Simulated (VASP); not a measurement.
```xyz
8
Lattice="3.2861 0.0000 0.0000 0.0000 3.2861 0.0000 0.0000 0.0000 24.3181" Properties=species:S:1:pos:R:3 pbc="T T T"
Hf     0.0000     1.6431     8.6736
Hf     1.6431     0.0000    10.9972
Hf     0.0000     1.6431    13.3209
Hf     1.6431     0.0000    15.6445
C      0.0000     1.6431    10.9972
C      1.6431     0.0000     8.6736
C      0.0000     1.6431    15.6445
C      1.6431     0.0000    13.3209
```

The numbers are results of PBE GGA, VASP's PBE PAW potentials (set 64) (plane waves; VASP), not measurements. Run with PREC = Normal, EDIFF = 1E-5, 450 eV cut-off, 8×8×1 Γ-centred mesh, first-order Methfessel-Paxton smearing of 0.10 eV, potentials Hf_pv C.

Q: The ions are relaxed. Which structure does the run end with?

A: 
```xyz
8
Lattice="3.2861 0.0000 0.0000 0.0000 3.2861 0.0000 0.0000 0.0000 24.3181" Properties=species:S:1:pos:R:3 pbc="T T T"
Hf     0.0000     1.6431     8.7639
Hf     1.6431     0.0000    11.0185
Hf     0.0000     1.6431    13.2996
Hf     1.6431     0.0000    15.5541
C      0.0000     1.6431    10.9907
C      1.6431     0.0000     8.6696
C      0.0000     1.6431    15.6485
C      1.6431     0.0000    13.3274
```

Q: How much energy does the relaxation gain?

A: The energy (σ→0) changes by -17.1 meV/atom, in 7 ionic steps.

The cell is a thin slab with vacuum, built from HfC (rock salt): (100) face.
